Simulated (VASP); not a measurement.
Level of theory: PBE GGA, VASP's PBE PAW potentials (set 64) (plane waves; VASP).

A VASP calculation is set up with these files.

File POSCAR:
```
Be2C
3.0611010
  0.0000000000   0.7071068377   0.7071068377
  0.7071068377   0.0000000000   0.7071068377
  0.7071068377   0.7071068377   0.0000000000
Be C
2 1
direct
  0.2500000000   0.2500000000   0.2500000000
  0.7500000000   0.7500000000   0.7500000000
  0.0000000000   0.0000000000   0.0000000000
```

INCAR:
```
ALGO  =  Normal
EDIFF  =  1E-7
ENCUT  =  520
GGA  =  PE
ISIF  =  2
ISMEAR  =  0
LASPH  =  .TRUE.
LCHARG  =  .FALSE.
LREAL  =  .FALSE.
LWAVE  =  .FALSE.
NELM  =  100
PREC  =  Accurate
SIGMA  =  0.05
SYSTEM  =  Be2C
```

File KPOINTS:
```
K-points
0
gamma
9 9 9
0 0 0
```

POTCAR, in this order: Be C (PBE.64 set). Program: vasp_std.

The resulting files:

**OUTCAR**
```
 ion  position               nearest neighbor table
   1  0.250  0.250  0.250-   3 1.87   3 1.87   3 1.87   3 1.87   2 2.16   2 2.16   2 2.16   2 2.16
                             2 2.16   2 2.16
   2  0.750  0.750  0.750-   3 1.87   3 1.87   3 1.87   3 1.87   1 2.16   1 2.16   1 2.16   1 2.16
                             1 2.16   1 2.16
   3  0.000  0.000  0.000-   2 1.87   2 1.87   2 1.87   1 1.87   2 1.87   1 1.87   1 1.87   1 1.87
  LATTYP: Found a face centered cubic cell.
 ALAT       =     4.3290508960
 Subroutine PRICEL returns:
 Original cell was already a primitive cell.
 Subroutine GETGRP returns: Found 48 space group operations
The static configuration has the point symmetry O_h .
The dynamic configuration has the point symmetry O_h .
 Subroutine INISYM returns: Found 48 space group operations
 Subroutine IBZKPT returns following result:
 Found     35 irreducible k-points:

 Following reciprocal coordinates:
            Coordinates               Weight
  0.000000  0.000000  0.000000      1.000000
  0.111111  0.000000  0.000000      8.000000
  0.222222  0.000000  0.000000      8.000000
  0.333333  0.000000  0.000000      8.000000
  0.444444  0.000000  0.000000      8.000000
  0.111111  0.111111  0.000000      6.000000
  0.222222  0.111111  0.000000     24.000000
  0.333333  0.111111  0.000000     24.000000
  0.444444  0.111111  0.000000     24.000000
 -0.444444  0.111111  0.000000     24.000000
 -0.333333  0.111111  0.000000     24.000000
 -0.222222  0.111111  0.000000     24.000000
 -0.111111  0.111111  0.000000     12.000000
  0.222222  0.222222  0.000000      6.000000
  0.333333  0.222222  0.000000     24.000000
  0.444444  0.222222  0.000000     24.000000
 -0.444444  0.222222  0.000000     24.000000
 -0.333333  0.222222  0.000000     24.000000
 -0.222222  0.222222  0.000000     12.000000
  0.333333  0.333333  0.000000      6.000000
  0.444444  0.333333  0.000000     24.000000
 -0.444444  0.333333  0.000000     24.000000
 -0.333333  0.333333  0.000000     12.000000
  0.444444  0.444444  0.000000      6.000000
 -0.444444  0.444444  0.000000     12.000000
  0.333333  0.222222  0.111111     24.000000
  0.444444  0.222222  0.111111     48.000000
 -0.444444  0.222222  0.111111     48.000000
  0.444444  0.333333  0.111111     24.000000
 -0.444444  0.333333  0.111111     48.000000
 -0.333333  0.333333  0.111111     48.000000
 -0.222222  0.333333  0.111111     24.000000
 -0.444444  0.444444  0.111111     24.000000
 -0.333333  0.444444  0.111111     24.000000
 -0.333333  0.444444  0.222222     24.000000
   k-points           NKPTS =     35   k-points in BZ     NKDIM =     35   number of bands    NBANDS=      8
   number of dos      NEDOS =    301   number of ions     NIONS =      3
   total plane-waves  NPLWV =  13824
   dimension x,y,z NGX =    24 NGY =   24 NGZ =   24
   dimension x,y,z NGXF=    48 NGYF=   48 NGZF=   48
   ions per type =               2   1
   PREC   = accura    normal or accurate (medium, high low for compatibility)
   ISTART =      0    job   : 0-new  1-cont  2-samecut
   ICHARG =      2    charge: 1-file 2-atom 10-const
   ISPIN  =      1    spin polarized calculation?
   LNONCOLLINEAR =      F non collinear calculations
   LSORBIT =      F    spin-orbit coupling
   INIWAV =      1    electr: 0-lowe 1-rand  2-diag
   ENCUT  =  520.0 eV  38.22 Ry    6.18 a.u.   5.69  5.69  5.69*2*pi/ulx,y,z
   NELM   =    100;   NELMIN=  2; NELMDL= -5     # of ELM steps
   EDIFF  = 0.1E-06   stopping-criterion for ELM
   LREAL  =      F    real-space projection
   NLSPLINE    = F    spline interpolate recip. space projectors
   LMAXMIX     =    2 max onsite mixed and CHGCAR
   VOSKOWN=      0    Vosko Wilk Nusair interpolation
   EDIFFG = 0.1E-05   stopping-criterion for IOM
...
```

### OSZICAR
```
       N       E                     dE             d eps       ncg     rms          rms(c)
DAV:   1     0.573114329623E+01    0.57311E+01   -0.41076E+03   560   0.916E+02
DAV:   2    -0.182349284207E+02   -0.23966E+02   -0.22652E+02   896   0.130E+02
DAV:   3    -0.185591949676E+02   -0.32427E+00   -0.31679E+00   656   0.164E+01
DAV:   4    -0.185611834987E+02   -0.19885E-02   -0.19885E-02   936   0.127E+00
DAV:   5    -0.185611843722E+02   -0.87354E-06   -0.87354E-06   640   0.151E-02    0.535E+00
DAV:   6    -0.175205654515E+02    0.10406E+01   -0.41500E+00   592   0.115E+01    0.214E+00
DAV:   7    -0.174647965088E+02    0.55769E-01   -0.15501E-01   800   0.323E+00    0.126E+00
DAV:   8    -0.174555537430E+02    0.92428E-02   -0.99557E-03   584   0.149E+00    0.145E-01
DAV:   9    -0.174555929877E+02   -0.39245E-04   -0.56168E-05   936   0.727E-02    0.113E-01
DAV:  10    -0.174556365613E+02   -0.43574E-04   -0.13110E-04   632   0.101E-01    0.115E-02
DAV:  11    -0.174556331818E+02    0.33795E-05   -0.36192E-05   664   0.340E-02    0.299E-03
DAV:  12    -0.174556329803E+02    0.20147E-06   -0.13165E-06   648   0.993E-03    0.122E-03
DAV:  13    -0.174556329905E+02   -0.10205E-07   -0.82845E-08   440   0.248E-03
   1 F= -.17455633E+02 E0= -.17455633E+02  d E =-.266005E-17
```

**OUTCAR**
```
------------------------ aborting loop because EDIFF is reached ----------------------------------------
  FORCE on cell =-STRESS in cart. coord.  units (eV):
  Direction    XX          YY          ZZ          XY          YZ          ZX
  --------------------------------------------------------------------------------------
  Total        0.0385520      0.0385520      0.0385520     -0.0000000      0.0000000      0.0000000
  in kB        3.0453651      3.0453651      3.0453651     -0.0000000      0.0000000      0.0000000
  external PRESSURE =       3.0453651 kB  Pullay stress =       0.0000000 kB
  volume of cell :       20.28
      direct lattice vectors                 reciprocal lattice vectors
     0.000000000  2.164525448  2.164525448    -0.230997515  0.230997515  0.230997515
     2.164525448  0.000000000  2.164525448     0.230997515 -0.230997515  0.230997515
     2.164525448  2.164525448  0.000000000     0.230997515  0.230997515 -0.230997515
  FREE ENERGIE OF THE ION-ELECTRON SYSTEM (eV)
  ---------------------------------------------------
  free  energy   TOTEN  =       -17.4556329905 eV

  energy  without entropy=      -17.4556329905  energy(sigma->0) =      -17.45563299
```
(Selected blocks of OUTCAR.)

The compound is Be2C in the antifluorite structure. It was relaxed first.
